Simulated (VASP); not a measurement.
# NbPdAu (NbPdAu in the AlB2 type) (P-6m2) in VASP: a series of runs

NbPdAu (NbPdAu in the AlB2 type) is run at these levels: PBEsol; tasks: single point, relaxation of cell and atoms.

Program: VASP 6.6.1. These are calculated values, not measurements. Logs are shortened: lines on timing, memory, paths and dates and some standing lists are left out, and cuts for length are marked.

## 1. The cell of the first run

It takes space group P-6m2 (No. 187, hexagonal). Conventional cell: a = 3.794 Å, b = 3.794 Å, c = 3.984 Å, α = 90.00°, β = 90.00°, γ = 120.00°. Nb (site symmetry -6m2) has 6 Au at 2.96 Å and 6 Pd at 2.96 Å and 6 Nb at 3.79 Å within 3.9 Å. Within 2.9 Å of Au (site symmetry -6m2) lie 3 Pd at 2.19 Å. Pd (site symmetry -6m2) has 3 Au at 2.19 Å within 2.9 Å.

## 2. Single point, PBEsol

The input, INCAR:

```
SYSTEM = NbPdAu
ALGO = Normal
EDIFF = 1E-7
ENCUT = 520
GGA = PS
ISIF = 2
ISMEAR = 0
LASPH = .True.
LCHARG = .False.
LREAL = .False.
LWAVE = .False.
NBANDS = 24
NELM = 80
PREC = Accurate
SIGMA = 0.1
```

The input, KPOINTS:

```
k-points
0
Gamma
  6 6 4
  0 0 0
```

The input, POSCAR:

```
NbPdAu
1.0
    3.7940800000      0.0000000000      0.0000000000
   -1.8970400000      3.2857700000      0.0000000000
    0.0000000000      0.0000000000      3.9837900000
Nb Au Pd
1 1 1
Direct
    0.0000000000      0.0000000000      0.0000000000
    0.3333333300      0.6666666700      0.5000000000
    0.6666666700      0.3333333300      0.5000000000
```

Potentials or basis: VASP PAW PBE potentials, release 64 (Nb_sv, Au, Pd).

Started as:

```bash
$ cat potpaw_PBE.64/Nb_sv/POTCAR potpaw_PBE.64/Au/POTCAR potpaw_PBE.64/Pd/POTCAR > POTCAR
$ mpirun -np 1 vasp_std > vasp.out
```

OUTCAR:

```text
SYSTEM = NbPdAu
   EDIFF = 1E-7
   ENCUT = 520
   GGA = PS
   ISIF = 2
   ISMEAR = 0
   LASPH = .True.
   LREAL = .False.
   NELM = 80
   PREC = Accurate

 ion  position               nearest neighbor table
   1  0.000  0.000  0.000-   2 2.96   3 2.96   2 2.96   3 2.96   3 2.96   3 2.96   2 2.96   2 2.96
                             3 2.96   3 2.96   2 2.96   2 2.96
   2  0.333  0.667  0.500-   3 2.19   3 2.19   3 2.19   1 2.96   1 2.96   1 2.96   1 2.96   1 2.96
                             1 2.96
   3  0.667  0.333  0.500-   2 2.19   2 2.19   2 2.19   1 2.96   1 2.96   1 2.96   1 2.96   1 2.96
                             1 2.96

  LATTYP: Found a hexagonal cell.
 ALAT       =     3.7940800000
 C/A-ratio  =     1.0500015814

  Lattice vectors:

 A1 = (   3.7940800000,   0.0000000000,   0.0000000000)
 A2 = (  -1.8970400000,   3.2857700000,   0.0000000000)
 A3 = (   0.0000000000,   0.0000000000,   3.9837900000)

Analysis of symmetry for initial positions (statically):
=====================================================================
 Subroutine PRICEL returns:
 Original cell was already a primitive cell.

 Routine SETGRP: Setting up the symmetry group for a
 hexagonal supercell.

 Subroutine GETGRP returns: Found 12 space group operations
 (whereof 12 operations were pure point group operations)
 out of a pool of 24 trial point group operations.

The static configuration has the point symmetry D_3h.

Analysis of symmetry for dynamics (positions and initial velocities):
=====================================================================
 Subroutine PRICEL returns:
 Original cell was already a primitive cell.

 Routine SETGRP: Setting up the symmetry group for a
 hexagonal supercell.

 Subroutine GETGRP returns: Found 12 space group operations
 (whereof 12 operations were pure point group operations)
 out of a pool of 24 trial point group operations.

The dynamic configuration has the point symmetry D_3h.

 Subroutine INISYM returns: Found 12 space group operations
 (whereof 12 operations are pure point group operations),
 and found     1 'primitive' translations

----------------------------------------------------------------------------------------

                                     Primitive cell

  volume of cell :      49.6638

  direct lattice vectors                    reciprocal lattice vectors
     3.794080000  0.000000000  0.000000000     0.263568507  0.152171333  0.000000000
    -1.897040000  3.285770000  0.000000000     0.000000000  0.304342665  0.000000000
     0.000000000  0.000000000  3.983790000     0.000000000  0.000000000  0.251017247

  length of vectors
     3.794080000  3.794080291  3.983790000     0.304342689  0.304342665  0.251017247

  position of ions in fractional coordinates (direct lattice)
     0.000000000  0.000000000  0.000000000
     0.333333330  0.666666670  0.500000000
     0.666666670  0.333333330  0.500000000

  ion indices of the primitive-cell ions
   primitive index   ion index
                 1           1
                 2           2
                 3           3

----------------------------------------------------------------------------------------

 KPOINTS: k-points

Automatic generation of k-mesh.
 Grid dimensions read from file:
 generate k-points for:    6    6    4

 Generating k-lattice:

  Cartesian coordinates                     Fractional coordinates (reciprocal lattice)
     0.043928084  0.025361889  0.000000000     0.166666667  0.000000000  0.000000000
     0.000000000  0.050723778  0.000000000     0.000000000  0.166666667  0.000000000
     0.000000000  0.000000000  0.062754312     0.000000000  0.000000000  0.250000000

  Length of vectors
     0.050723781  0.050723778  0.062754312

  Shift w.r.t. Gamma in fractional coordinates (k-lattice)
     0.000000000  0.000000000  0.000000000

 Subroutine IBZKPT returns following result:
 ===========================================

 Found     21 irreducible k-points:

 Following reciprocal coordinates:
            Coordinates               Weight
  0.000000  0.000000  0.000000      1.000000
  0.166667  0.000000  0.000000      6.000000
  0.333333  0.000000  0.000000      6.000000
  0.500000  0.000000  0.000000      3.000000
  0.166667  0.166667  0.000000      6.000000
  0.333333  0.166667  0.000000     12.000000
[... 13 lines left out ...]
  0.333333  0.166667  0.500000     12.000000
  0.333333  0.333333  0.500000      2.000000
   k-points           NKPTS =     21   k-points in BZ     NKDIM =     21   number of bands    NBANDS=     24
   number of dos      NEDOS =    301   number of ions     NIONS =      3
   total plane-waves  NPLWV =  23520
   dimension x,y,z NGX =    28 NGY =   28 NGZ =   30
   dimension x,y,z NGXF=    56 NGYF=   56 NGZF=   60
   ions per type =               1   1   1
   NGX,Y,Z   is equivalent  to a cutoff of  12.27, 12.27, 12.52 a.u.
   NGXF,Y,Z  is equivalent  to a cutoff of  24.54, 24.54, 25.04 a.u.
 SYSTEM =  NbPdAu
   PREC   = accura    normal or accurate (medium, high low for compatibility)
   ISTART =      0    job   : 0-new  1-cont  2-samecut
   ICHARG =      2    charge: 1-file 2-atom 10-const
   ISPIN  =      1    spin polarized calculation?
   LNONCOLLINEAR =      F non collinear calculations
   LSORBIT =      F    spin-orbit coupling
   LASPH  =      T    aspherical Exc in radial PAW
   ENCUT  =  520.0 eV  38.22 Ry    6.18 a.u.   7.05  7.05  7.41*2*pi/ulx,y,z
   NELM   =     80;   NELMIN=  2; NELMDL= -5     # of ELM steps
   EDIFF  = 0.1E-06   stopping-criterion for ELM
   LREAL  =      F    real-space projection
   EDIFFG = 0.1E-05   stopping-criterion for IOM
   NSW    =      0    number of steps for IOM
   IBRION =     -1    ionic relax: 0-MD 1-quasi-New 2-CG
   NFREE  =      0    steps in history (QN), initial steepest desc. (CG)
   ISIF   =      2    stress and relaxation
   ISYM   =      2    0-nonsym 1-usesym 2-fastsym
   POTIM  = 0.5000    time-step for ionic-motion
   TEBEG  =    0.0;   TEEND  =   0.0 temperature during run
   PSTRESS=    0.0 pullay stress
   NELECT =      34.0000    total number of electrons
   NUPDOWN=      -1.0000    fix difference up-down
   EMIN   =  10.00;   EMAX   =-10.00  energy-range for DOS
   EFERMI =   0.00;   METHOD = LEGACY
   ISMEAR =     0;   SIGMA  =   0.10  broadening in eV -4-tet -1-fermi 0-gaus
   EFERMI_NEDOS =   21; number of points for ismear=-14 and -15
   IALGO  =     38    algorithm
   IMIX   =      4    mixing-type and parameters
     AMIX     =   0.40;   BMIX     =  1.00
     AMIX_MAG =   1.60;   BMIX_MAG =  1.00
  volume/ion in A,a.u.               =      16.55       111.72
  Fermi-wavevector in a.u.,A,eV,Ry     =   1.442850  2.726591 28.324818  2.081815
  Thomas-Fermi vector in A             =   2.561324
   LORBIT       =      0    0 simple, 1 ext, 2 COOP (PROOUT), +10 PAW based schemes
   GGA     = PS    functional components
   LHFCALC =     F    Hartree Fock is set to
   AEXX    =    0.0000 exact exchange contribution
   IVDW    =     0    specifies the selected vdW correction
   LEPSILON=     F    determine dielectric tensor
   LRPA    =     F    only Hartree local field effects (RPA)
 non-spin polarized calculation
 Gauss-broadening in eV      SIGMA  =   0.10
  energy-cutoff  :      520.00
  volume of cell :       49.66
 maximum number of plane-waves:      1353
   NGX = 15   NGY = 15   NGZ = 15

 number of electron      34.0000003 magnetization

 Free energy of the ion-electron system (eV)
  ---------------------------------------------------
  ext. energy  EPLUGINS =         0.00000000
  ---------------------------------------------------
  free energy    TOTEN  =       -15.79813173 eV

  energy without entropy =      -15.75771646  energy(sigma->0) =      -15.77792410

 E-fermi :  11.3253     XC(G=0): -12.8351

 val. band max:       11.3124528129   @ k =   0.1667   0.0000   0.2500
 cond. band min:      11.3336674810   @ k =   0.3333   0.0000   0.0000
 fundamental gap:      0.0212146681
 Fermi energy:        11.3253242808

 k-point     1 :       0.0000    0.0000    0.0000
  band No.  band energies     occupation
      1     -44.3522      2.00000
      2     -20.4675      2.00000
      3     -20.3214      2.00000
      4     -20.3214      2.00000
      5       1.6287      2.00000
      6       3.8285      2.00000
[... 16 lines left out ...]
     23      21.6706      0.00000
     24      22.0860      0.00000

 k-point     2 :       0.1667    0.0000    0.0000
  band No.  band energies     occupation
      1     -44.3508      2.00000
      2     -20.4669      2.00000
      3     -20.3427      2.00000
      4     -20.3261      2.00000
      5       2.1375      2.00000
      6       3.8295      2.00000
[... 16 lines left out ...]
     23      19.0953      0.00000
     24      20.4298      0.00000

 k-point     3 :       0.3333    0.0000    0.0000
  band No.  band energies     occupation
      1     -44.3480      2.00000
      2     -20.4657      2.00000
      3     -20.3850      2.00000
      4     -20.3356      2.00000
      5       2.7943      2.00000
      6       3.4220      2.00000
[... 16 lines left out ...]
     23      18.5170      0.00000
     24      20.3437      0.00000

 k-point     4 :       0.5000    0.0000    0.0000
  band No.  band energies     occupation
      1     -44.3466      2.00000
      2     -20.4652      2.00000
      3     -20.4058      2.00000
      4     -20.3404      2.00000
      5       2.3717      2.00000
      6       3.3254      2.00000
[... 16 lines left out ...]
     23      20.0099      0.00000
     24      20.2823      0.00000

 k-point     5 :       0.1667    0.1667    0.0000
  band No.  band energies     occupation
      1     -44.3487      2.00000
      2     -20.4660      2.00000
      3     -20.3704      2.00000
      4     -20.3373      2.00000
      5       2.8682      2.00000
      6       3.0262      2.00000
[... 370 lines left out ...]
 k-point    19 :       0.1667    0.1667    0.5000
  band No.  band energies     occupation
      1     -44.3473      2.00000
      2     -20.5029      2.00000
      3     -20.3649      2.00000
      4     -20.3375      2.00000
      5       2.7719      2.00000
      6       3.5324      2.00000
[... 16 lines left out ...]
     23      18.8065      0.00000
     24      19.5134      0.00000

 k-point    20 :       0.3333    0.1667    0.5000
  band No.  band energies     occupation
      1     -44.3455      2.00000
      2     -20.4964      2.00000
      3     -20.3876      2.00000
      4     -20.3516      2.00000
      5       2.3041      2.00000
      6       3.6653      2.00000
[... 16 lines left out ...]
     23      16.8565      0.00000
     24      17.9806      0.00000

 k-point    21 :       0.3333    0.3333    0.5000
  band No.  band energies     occupation
      1     -44.3450      2.00000
      2     -20.4945      2.00000
      3     -20.3758      2.00000
      4     -20.3756      2.00000
      5       2.0134      2.00000
      6       3.4585      2.00000
[... 16 lines left out ...]
     23      16.3016      0.00000
     24      16.6428      0.00000

------------------------ aborting loop because EDIFF is reached ----------------------------------------

  FORCE on cell =-STRESS in cart. coord.  units (eV):
  Direction    XX          YY          ZZ          XY          YZ          ZX
  --------------------------------------------------------------------------------------
  -------------------------------------------------------------------------------------
  Total       24.0026630     24.0026679     -2.9427041      0.0000000     -0.0000000      0.0000000
  in kB      774.3368522    774.3370106    -94.9329760      0.0000000     -0.0000000      0.0000000
  external PRESSURE =     484.5802956 kB  Pullay stress =       0.0000000 kB

 VOLUME and BASIS-vectors are now :
 -----------------------------------------------------------------------------
  energy-cutoff  :      520.00
  volume of cell :       49.66
      direct lattice vectors                 reciprocal lattice vectors
     3.794080000  0.000000000  0.000000000     0.263568507  0.152171333  0.000000000
    -1.897040000  3.285770000  0.000000000     0.000000000  0.304342665  0.000000000
     0.000000000  0.000000000  3.983790000     0.000000000  0.000000000  0.251017247

 POSITION                                       TOTAL-FORCE (eV/Angst)
 -----------------------------------------------------------------------------------
      0.00000      0.00000      0.00000         0.000000      0.000000      0.000000
     -0.00000      2.19051      1.99189        -0.000000     -0.000000      0.000000
      1.89704      1.09526      1.99189        -0.000000     -0.000000      0.000000
 -----------------------------------------------------------------------------------
    total drift:                                0.000004     -0.000003      0.000000

  FREE ENERGIE OF THE ION-ELECTRON SYSTEM (eV)
  ---------------------------------------------------
  free  energy   TOTEN  =       -15.7981317343 eV

  energy  without entropy=      -15.7577164633  energy(sigma->0) =      -15.77792410
```

Run time: 40 s. Hardware: 1 thread of AMD EPYC 7R43 (Zen 3), shared host; peak memory 0.14 GiB.

Results:

- Free energy: -15.7981 eV
- Pressure: 48.5 GPa
- Band gap on the k mesh: zero (band 17 reaches 11.84 eV, above the bottom of band 18 at 10.65 eV)

Caveat: the k points lie up to 0.39 Å⁻¹ apart; the PAW data sets were made with another functional, which shifts forces and pressure a little; spin-orbit coupling is left out, which moves the levels of the heavy elements.

## 3. Single point, PBEsol

This run uses another cell than the first one, of 16.10 Å³/atom, 0.972 times its volume.

The input, INCAR:

```
PREC = Accurate
ENCUT = 520
EDIFF = 1E-7
ISMEAR = 0
SIGMA = 0.1
LREAL = F
LASPH = T
NELM = 100
ALGO = Normal
ISIF = 2
LWAVE = F
LCHARG = F
GGA = PS
NBANDS = 24
```

The input, KPOINTS:

```
regular mesh
0
Gamma
  6 6 6
```

The input, POSCAR:

```
NbPdAu
1.0
    4.5391786320      0.0000000000      0.0000000000
   -2.2695893160      3.9310440077      0.0000000000
    0.0000000000      0.0000000000      2.7062911732
Nb Au Pd
1 1 1
Direct
    0.0000000000      0.0000000000      0.0000000000
    0.3333333333      0.6666666667      0.5000000000
    0.6666666667      0.3333333333      0.5000000000
```

Potentials or basis: VASP PAW PBE potentials, release 64 (Nb_sv, Au, Pd).

Started as:

```bash
$ cat potpaw_PBE.64/Nb_sv/POTCAR potpaw_PBE.64/Au/POTCAR potpaw_PBE.64/Pd/POTCAR > POTCAR
$ mpirun -np 1 vasp_std > vasp.out
```

Run time: 72 s. Hardware: 1 thread of AMD EPYC 7R43 (Zen 3), shared host; peak memory 0.15 GiB.

The run converged. Its results:

| Property | Result |
| --- | --- |
| Free energy | -21.6420 eV |
| Pressure | -0.4 GPa |
| Band gap on the k mesh | zero (band 17 reaches 12.20 eV, above the bottom of band 18 at 9.46 eV) |

Stress tensor (GPa, compression positive):
```
-0.42  0.00  0.00
 0.00 -0.42  0.00
 0.00  0.00 -0.31
```

Levels at points of the mesh, in eV from the Fermi level:
| k point | band 14 | band 15 | band 16 | band 17 | band 18 | band 19 | band 20 | band 21 |
| --- | --- | --- | --- | --- | --- | --- | --- | --- |
| (0.00, 0.00, 0.00) | -1.74 | -1.53 | -1.53 | -1.28 | -1.28 | 3.57 | 3.57 | 5.27 |
| (0.50, 0.00, 0.00) | -1.59 | -1.58 | -1.33 | -1.20 | 0.53 | 1.58 | 1.68 | 3.20 |
| (0.00, 0.00, 0.50) | -2.52 | -0.50 | 1.14 | 1.14 | 1.92 | 2.59 | 2.59 | 6.80 |
| (0.50, 0.00, 0.50) | -1.62 | -1.52 | -0.13 | 0.09 | 1.73 | 2.13 | 2.35 | 3.56 |

Caveat: the k points lie up to 0.39 Å⁻¹ apart; the PAW data sets were made with another functional, which shifts forces and pressure a little; spin-orbit coupling is left out, which moves the levels of the heavy elements.

[end of part 1 of 2]
